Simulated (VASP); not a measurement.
# Cd3SbP: structure and properties in VASP, part 3 of 5

Aim: relax Cd3SbP, then compute properties on the relaxed cell. The cell is invented: it takes the structure of a Materials Project entry for Ca3SbP (space group 221 there), with some of its atoms replaced by other elements, volume scaled by an estimate. It may not be a known or stable phase.

VASP 6.6.1, plane waves and PAW; the level of theory is named at each step.

Still holding for the runs below: The k-mesh is coarse for a metal.

So far. Step 3 (Relaxing cell and atoms (LDA)): It ends with forces that vanish by symmetry and a pressure of -0.01 GPa. Step 4 (Second relaxation): It ends with forces that vanish by symmetry and a pressure of -0.01 GPa. The volume moved by under 0.01 %: the run met its threshold at the first step. The relaxed cell has a = 4.939 Å (conventional setting).

## Step 5: Density, ELF and potential (LDA)

Level of this step: LDA; plane waves and PAW (Sb, Cd, P); invented cell (VASP).

A single point on the relaxed cell gives a clean self-consistent state, with density, ELF and potential written out.

INCAR

```
SYSTEM = Cd3SbP
PREC = Accurate
ENCUT = 400
EDIFF = 1E-06
NELM = 100
ISMEAR = 0
SIGMA = 0.05
LREAL = .FALSE.
ALGO = Normal
GGA = CA
NBANDS = 29
LORBIT = 11
LWAVE = .FALSE.
LCHARG = .TRUE.
ISIF = 2
LELF = .TRUE.
LVHAR = .TRUE.
```

POSCAR

```
Cd3SbP
1.0
    4.9387338245      0.0000000000      0.0000000000
    0.0000000000      4.9387338245      0.0000000000
    0.0000000000      0.0000000000      4.9387338245
Sb Cd P
1 3 1
Direct
    0.0000000000      0.0000000000      0.0000000000
    0.0000000000      0.5000000000      0.5000000000
    0.5000000000      0.0000000000      0.5000000000
    0.5000000000      0.5000000000      0.0000000000
    0.5000000000      0.5000000000      0.5000000000
```

KPOINTS

```
Automatic mesh
0
Gamma
6 6 6
0 0 0
```

PAW data sets: Sb, Cd and P (LDA family, release 64).

Launch:

```bash
> mpirun -np 2 vasp_std
```

Log:

```text
[banner, memory and clock lines left out]
running    2 mpi-ranks, on    1 nodes
 distrk:  each k-point on    2 cores,    1 groups
 distr:  one band on    1 cores,    2 groups

 POSCAR found type information on POSCAR SbCdP
 POSCAR found :  3 types and       5 ions
 LDA part: xc-table for (Slater(with rela. corr.)+CA(PZ))
 , standard interpolation
|                                                                             |
|           W    W    AA    RRRRR   N    N  II  N    N   GGGG   !!!           |
|           W    W   A  A   R    R  NN   N  II  NN   N  G    G  !!!           |
|           W    W  A    A  R    R  N N  N  II  N N  N  G       !!!           |
|           W WW W  AAAAAA  RRRRR   N  N N  II  N  N N  G  GGG   !            |
|           WW  WW  A    A  R   R   N   NN  II  N   NN  G    G                |
|           W    W  A    A  R    R  N    N  II  N    N   GGGG   !!!           |
|                                                                             |
|     The number of bands has been changed from the values supplied in        |
|     The orbitals not found in the WAVECAR file will be initialized with     |
|     random numbers, which is usually adequate. For correlated               |
|     calculations, however, you should redo the groundstate calculation.     |
|     I found NBANDS = 29. Now, NBANDS = 30.                                  |
|                                                                             |

 POSCAR, INCAR and KPOINTS ok, starting setup
 FFT: planning ... GRIDC
 FFT: planning ... GRID_SOFT
 FFT: planning ... GRID
 WAVECAR not read
 entering main loop
       N       E                     dE             d eps       ncg     rms          rms(c)
DAV:   1     0.278378076079E+03    0.27838E+03   -0.18758E+04  1200   0.114E+03
DAV:   2    -0.266910019726E+01   -0.28105E+03   -0.27176E+03  1326   0.330E+02
DAV:   3    -0.145404626732E+02   -0.11871E+02   -0.11736E+02  1388   0.730E+01
DAV:   4    -0.146460832087E+02   -0.10562E+00   -0.10556E+00  1362   0.605E+00
DAV:   5    -0.146474537591E+02   -0.13706E-02   -0.13704E-02  1396   0.712E-01    0.117E+01
DAV:   6    -0.135799078614E+02    0.10675E+01   -0.26145E+00  1418   0.147E+01    0.870E+00
DAV:   7    -0.135448800705E+02    0.35028E-01   -0.59078E-01  1326   0.364E+00    0.372E+00
DAV:   8    -0.135320297355E+02    0.12850E-01   -0.51550E-02  1308   0.212E+00    0.704E-01
DAV:   9    -0.135307043700E+02    0.13254E-02   -0.65415E-03  1362   0.771E-01    0.104E-01
DAV:  10    -0.135307040967E+02    0.27338E-06   -0.53284E-04  1346   0.157E-01    0.479E-02
DAV:  11    -0.135306761797E+02    0.27917E-04   -0.77423E-05  1338   0.543E-02    0.317E-02
DAV:  12    -0.135306776276E+02   -0.14479E-05   -0.39609E-05  1350   0.400E-02    0.772E-03
DAV:  13    -0.135306766804E+02    0.94720E-06   -0.41368E-06  1222   0.106E-02
   1 F= -.13530677E+02 E0= -.13526544E+02  d E =-.826608E-02
```

Run time: 12 s. Hardware: 2 MPI ranks of Intel Xeon Platinum 8488C (Sapphire Rapids), shared host; peak memory 0.3 GiB.

OUTCAR, selected parts (step 5):

```text
   k-points           NKPTS =     20   k-points in BZ     NKDIM =     20   number of bands    NBANDS=     30

   NELECT =      46.0000    total number of electrons

 E-fermi :   3.6191

 k-point     1 :       0.0000    0.0000    0.0000
  band No.  band energies     occupation
    ...
     21       2.6611      2.00000
     22       2.6611      2.00000
     23       3.4600      1.99999
     24       3.4600      1.99999
     25       3.4600      1.99999
     26       3.8178      0.00000
     27       8.7909      0.00000
     28       8.7909      0.00000
     29       8.7909      0.00000
     30      10.3847      0.00000

  Total       -0.0169753     -0.0169753     -0.0169753     -0.0000000     -0.0000000     -0.0000000
  in kB       -0.2257772     -0.2257772     -0.2257772     -0.0000000     -0.0000000     -0.0000000
  external PRESSURE =      -0.2257772 kB  Pullay stress =       0.0000000 kB

  FREE ENERGIE OF THE ION-ELECTRON SYSTEM (eV)
  ---------------------------------------------------
  free  energy   TOTEN  =       -13.5306766804 eV

  energy  without entropy=      -13.5224105999  energy(sigma->0) =      -13.52654364

[... 8 parts as in an earlier step ...]

[... 9 further parts left out ...]
```

This step gave:

```
SCF cycles : 13
bands      : 30
pressure   : -0.02258 GPa
```

Valence electrons inside each PAW sphere by angular momentum. Sphere charges, by row:

```csv
atom,s (e),p (e),d (e),tot (e)
Sb1,1.199,1.17,0.011,2.38
Cd2,0.525,0.281,9.517,10.32
Cd3,0.525,0.281,9.517,10.32
Cd4,0.525,0.281,9.517,10.32
P5,1.064,1.497,0,2.561
```

ELF in the ac plane at fractional y = 0.500, with atoms of Cd and P within 0.2 Å of it. It is the smooth field of the valence electrons, not physical close to the nuclei.

Values, 14 rows by 14 columns, each cell a mean:
```
0.10 0.10 0.12 0.17 0.25 0.20 0.03 0.01 0.08 0.27 0.20 0.14 0.11 0.10
0.11 0.11 0.11 0.14 0.20 0.26 0.19 0.16 0.23 0.24 0.17 0.12 0.11 0.11
0.15 0.13 0.12 0.13 0.19 0.23 0.26 0.27 0.25 0.21 0.17 0.12 0.12 0.14
0.21 0.19 0.16 0.19 0.31 0.46 0.52 0.54 0.50 0.40 0.24 0.17 0.17 0.20
0.26 0.27 0.22 0.26 0.53 0.73 0.80 0.81 0.78 0.67 0.40 0.21 0.24 0.27
0.05 0.14 0.25 0.30 0.68 0.78 0.65 0.59 0.72 0.78 0.50 0.25 0.23 0.08
0.04 0.05 0.23 0.32 0.73 0.76 0.43 0.28 0.59 0.81 0.54 0.27 0.16 0.01
0.03 0.09 0.24 0.31 0.71 0.77 0.53 0.43 0.65 0.80 0.52 0.26 0.19 0.03
0.16 0.24 0.24 0.28 0.61 0.77 0.77 0.76 0.78 0.73 0.46 0.23 0.26 0.20
0.27 0.23 0.18 0.23 0.41 0.61 0.71 0.73 0.68 0.53 0.31 0.19 0.20 0.25
0.17 0.16 0.14 0.15 0.23 0.28 0.31 0.32 0.30 0.26 0.19 0.13 0.14 0.17
0.12 0.11 0.11 0.14 0.18 0.24 0.24 0.23 0.25 0.22 0.16 0.12 0.11 0.12
0.10 0.10 0.11 0.16 0.23 0.24 0.09 0.05 0.14 0.27 0.19 0.13 0.11 0.10
0.09 0.10 0.12 0.17 0.27 0.16 0.03 0.04 0.05 0.26 0.21 0.15 0.11 0.10
```
Columns run along a (4.9 Å), rows up along c (4.9 Å). Atoms in or near the plane, at fractional coordinates: Cd at (0.00, 0.50), Cd at (0.50, 0.00), P at (0.50, 0.50).

Electrostatic potential energy in the ac plane at fractional y = 0.500, with atoms of Cd and P within 0.2 Å of it. With pseudopotentials it is smooth inside the atoms' cores, unlike the true potential.

Ten even steps from '0' (-67 eV) to '9' (4 eV), each cell a mean:
```
99998777778999
99998777789999
99999888899999
89999988899998
78899866789987
77788510278877
77788300068877
77788400168877
77899743589877
88999988899988
99999988899999
99999877789999
99998777789999
99998777778999
```
Columns run along a (4.9 Å; values clipped at the 3rd and 97th percentile), rows up along c (4.9 Å). Atoms in or near the plane, at fractional coordinates: Cd at (0.00, 0.50), Cd at (0.50, 0.00), P at (0.50, 0.50).

Valence density in the ac plane at fractional y = 0.500, with atoms of Cd and P within 0.2 Å of it. It is the smooth field of the valence electrons, not physical close to the nuclei.

Values in e/Å³, 14 rows by 14 columns, each cell a mean:
```
0.0 0.0 0.1 0.1 0.5 2.3 5.5 6.7 4.1 1.2 0.3 0.1 0.1 0.0
0.1 0.1 0.1 0.1 0.3 1.0 2.2 2.7 1.7 0.5 0.2 0.1 0.1 0.1
0.1 0.1 0.1 0.1 0.2 0.4 0.6 0.7 0.5 0.3 0.1 0.1 0.1 0.1
0.3 0.2 0.1 0.1 0.2 0.3 0.4 0.5 0.4 0.2 0.1 0.1 0.2 0.3
1.4 0.9 0.4 0.2 0.3 0.5 0.6 0.7 0.6 0.4 0.2 0.3 0.5 1.2
5.1 3.0 1.0 0.4 0.4 0.7 0.6 0.5 0.7 0.6 0.4 0.5 1.7 4.1
8.3 4.8 1.5 0.5 0.5 0.7 0.2 0.0 0.5 0.7 0.5 0.7 2.7 6.7
6.8 4.0 1.3 0.4 0.5 0.7 0.4 0.2 0.6 0.6 0.4 0.6 2.2 5.5
2.8 1.7 0.6 0.3 0.3 0.6 0.7 0.7 0.7 0.5 0.3 0.4 1.0 2.3
0.6 0.4 0.2 0.2 0.2 0.3 0.5 0.5 0.4 0.3 0.2 0.2 0.3 0.5
0.1 0.1 0.1 0.1 0.2 0.3 0.4 0.5 0.4 0.2 0.1 0.1 0.1 0.1
0.1 0.1 0.1 0.1 0.2 0.6 1.3 1.5 1.0 0.4 0.1 0.1 0.1 0.1
0.0 0.0 0.1 0.1 0.4 1.7 4.0 4.8 3.0 0.9 0.2 0.1 0.1 0.0
0.0 0.0 0.1 0.1 0.6 2.8 6.8 8.3 5.1 1.4 0.3 0.1 0.1 0.0
```
Columns run along a (4.9 Å), rows up along c (4.9 Å). Atoms in or near the plane, at fractional coordinates: Cd at (0.00, 0.50), Cd at (0.50, 0.00), P at (0.50, 0.50).

In this run the pressure is -0.02 GPa, small enough to go on.

## Step 6: Band structure (LDA)

The mesh alone shows little of the dispersion and can miss band extrema, so KPOINTS_OPT adds a path through the symmetry points after the self-consistent cycle.

INCAR

```
SYSTEM = Cd3SbP
PREC = Accurate
ENCUT = 400
EDIFF = 1E-06
NELM = 100
ISMEAR = 0
SIGMA = 0.05
LREAL = .FALSE.
ALGO = Normal
GGA = CA
NBANDS = 38
LORBIT = 11
LWAVE = .FALSE.
LCHARG = .FALSE.
KPAR = 2
```

POSCAR is that of step 5.

KPOINTS is that of step 5.

KPOINTS_OPT

```
Line mode
16
Line-mode
Reciprocal
  0.00000000   0.00000000   0.00000000 GAMMA
  0.00000000   0.50000000   0.00000000 X

  0.00000000   0.50000000   0.00000000 X
  0.50000000   0.50000000   0.00000000 M

  0.50000000   0.50000000   0.00000000 M
  0.00000000   0.00000000   0.00000000 GAMMA

  0.00000000   0.00000000   0.00000000 GAMMA
  0.50000000   0.50000000   0.50000000 R

  0.50000000   0.50000000   0.50000000 R
  0.00000000   0.50000000   0.00000000 X

  0.50000000   0.50000000   0.00000000 M
  0.50000000   0.50000000   0.50000000 R
```

Launch:

```bash
> mpirun -np 2 vasp_std
```

Log:

```text
[... set-up lines as in an earlier step ...]
 entering main loop
       N       E                     dE             d eps       ncg     rms          rms(c)
DAV:   1     0.281884131031E+03    0.28188E+03   -0.18258E+04  1520   0.898E+02
DAV:   2    -0.249480483032E+01   -0.28438E+03   -0.27088E+03  1682   0.276E+02
DAV:   3    -0.145649152581E+02   -0.12070E+02   -0.11907E+02  1826   0.598E+01
DAV:   4    -0.146466369770E+02   -0.81722E-01   -0.81645E-01  1664   0.472E+00
DAV:   5    -0.146474693257E+02   -0.83235E-03   -0.83234E-03  1738   0.474E-01    0.117E+01
DAV:   6    -0.135816854286E+02    0.10658E+01   -0.17710E+00  1736   0.116E+01    0.888E+00
DAV:   7    -0.135441082947E+02    0.37577E-01   -0.50128E-01  1698   0.293E+00    0.361E+00
DAV:   8    -0.135319761953E+02    0.12132E-01   -0.36978E-02  1634   0.154E+00    0.751E-01
DAV:   9    -0.135306970587E+02    0.12791E-02   -0.43562E-03  1676   0.521E-01    0.114E-01
DAV:  10    -0.135306937656E+02    0.32931E-05   -0.35917E-04  1654   0.125E-01    0.515E-02
DAV:  11    -0.135306745361E+02    0.19230E-04   -0.58346E-05  1654   0.443E-02    0.351E-02
DAV:  12    -0.135306773431E+02   -0.28071E-05   -0.17225E-05  1750   0.295E-02    0.872E-03
DAV:  13    -0.135306763690E+02    0.97414E-06   -0.15602E-06  1460   0.601E-03
   1 F= -.13530676E+02 E0= -.13526546E+02  d E =-.825998E-02
 Start KPOINTS_OPT (optional k-point list driver)
k-point batch [1-20\96]
       N       E                     dE             ncg
DAV:   1     0.256078812942E+04   -0.71180E+04     1520
DAV:   2    -0.311088386766E+04   -0.56717E+04     1740
DAV:   3    -0.333972978382E+04   -0.22885E+03     1706
DAV:   4    -0.334114213197E+04   -0.14123E+01     1628
DAV:   5    -0.334115870745E+04   -0.16575E-01     1734
DAV:   6    -0.334115900640E+04   -0.29895E-03     1662
DAV:   7    -0.334115901276E+04   -0.63541E-05     1638
DAV:   8    -0.334115901298E+04   -0.22030E-06     1074
[...]
k-point batch [81-96\96]
       N       E                     dE             ncg
DAV:   1     0.501049708990E+04   -0.17172E+05     1232
DAV:   2     0.498838127975E+03   -0.45117E+04     1356
DAV:   3     0.330651489228E+03   -0.16819E+03     1482
DAV:   4     0.329638771297E+03   -0.10127E+01     1360
DAV:   5     0.329627548546E+03   -0.11223E-01     1388
DAV:   6     0.329627356665E+03   -0.19188E-03     1354
DAV:   7     0.329627352790E+03   -0.38752E-05     1302
DAV:   8     0.329627352647E+03   -0.14291E-06      938
```

Elapsed: 47 s, on 2 MPI ranks; peak memory 0.43 GiB.

Parts of OUTCAR (step 6):

```text
   k-points           NKPTS =     20   k-points in BZ     NKDIM =     20   number of bands    NBANDS=     38

   NELECT =      46.0000    total number of electrons

 E-fermi :   3.6191

 k-point     1 :       0.0000    0.0000    0.0000
  band No.  band energies     occupation
    ...
     21       2.6611      2.00000
     22       2.6611      2.00000
     23       3.4599      1.99999
     24       3.4599      1.99999
     25       3.4599      1.99999
     26       3.8179      0.00000
     27       8.7909      0.00000
     28       8.7909      0.00000
     29       8.7909      0.00000
     30      10.3847      0.00000
    ...

  Total       -0.0135062     -0.0135062     -0.0135062      0.0000000     -0.0000000     -0.0000000
  in kB       -0.1796380     -0.1796380     -0.1796380      0.0000000     -0.0000000     -0.0000000
  external PRESSURE =      -0.1796380 kB  Pullay stress =       0.0000000 kB

  FREE ENERGIE OF THE ION-ELECTRON SYSTEM (eV)
  ---------------------------------------------------
  free  energy   TOTEN  =       -13.5306763690 eV

  energy  without entropy=      -13.5224163894  energy(sigma->0) =      -13.52654638

[... 8 parts as in an earlier step ...]

[... 9 further parts left out ...]
```

Spin-orbit coupling is off here; with elements this heavy it splits and shifts levels by tenths of an eV or more.

Numbers from this step:

```yaml
bands: 38
pressure: -0.01796 GPa
```

The electronic bands at the labelled points (eV, zero at the Fermi level; # counts the bands kept):

```csv
point,#17,#18,#19,#20,#21,#22,#23,#24
Γ,-4.11,-0.96,-0.96,-0.16,-0.16,-0.16,0.20,5.17
0.53 of the way,-3.73,-2.06,-0.75,-0.28,-0.28,1.31,2.49,3.39
X,-3.36,-2.72,-0.52,-0.51,-0.51,2.51,3.56,4.12
0.53 of the way,-3.07,-1.50,-0.58,-0.12,0.47,2.05,2.57,3.13
M,-2.80,-1.01,0.00,0.00,0.36,0.69,2.46,2.46
0.53 of the way,-3.53,-1.86,-0.23,-0.18,0.28,1.43,1.77,3.46
Γ,-4.11,-0.96,-0.96,-0.16,-0.16,-0.16,0.20,5.17
0.53 of the way,-4.40,-1.11,-1.11,-0.14,1.62,1.62,1.86,3.65
R,-4.23,-2.79,-2.79,-2.79,4.60,4.60,4.60,5.09
0.53 of the way,-3.90,-1.81,-0.70,0.11,1.20,1.26,2.07,4.17
X,-3.36,-2.72,-0.52,-0.51,-0.51,2.51,3.56,4.12
jump to M,-2.80,-1.01,0.00,0.00,0.36,0.69,2.46,2.46
0.47 of the way,-3.76,-1.68,-1.33,-1.33,1.13,3.21,3.43,3.43
R,-4.23,-2.79,-2.79,-2.79,4.60,4.60,4.60,5.09
```

Of the projections kept (Sb, Cd, P), the largest for each band there; the rest of the weight can lie on other orbitals:

```
point      #17      #18      #19      #20      #21      #22      #23      #24
    Γ   P 0.58  Cd 0.99  Cd 0.99  Sb 0.68  Sb 0.68  Sb 0.68  Cd 0.47  Cd 1.00
    X   P 0.58  Cd 0.49  Cd 1.00  Sb 0.74  Sb 0.74  Cd 0.87  Sb 0.48   P 0.55
    M   P 0.57  Cd 0.82  Sb 0.46  Sb 0.46  Sb 0.88  Cd 0.65  Cd 0.92  Cd 0.92
    Γ   P 0.58  Cd 0.99  Cd 0.99  Sb 0.68  Sb 0.68  Sb 0.68  Cd 0.47  Cd 1.00
    R  Cd 0.80  Sb 0.59  Sb 0.59  Sb 0.59   P 0.57   P 0.57   P 0.57  Sb 0.68
    X   P 0.58  Cd 0.49  Cd 1.00  Sb 0.74  Sb 0.74  Cd 0.87  Sb 0.48   P 0.55
```

There is no gap at this level.

[end of part 3 of 5]

[Lines on the potential files, build, host, timing and source positions are cut from VASP's logs without a mark.]

[Logs are printed without paths, hosts, clocks, repeated set-up lines and the standing remarks that a program may print on its own settings, such as how far it seeks lower states.]

[Hosts, paths, dates, database ids (printed as entryN), source tags and the programs' standing remarks are cut or masked in the printed files.]

[A measured line is paired with the nearest computed mode of its activity, which favours agreement.]

[In band tables of VASP the shares of atoms and orbitals are scaled to a sum of 1 inside the atoms' spheres.]
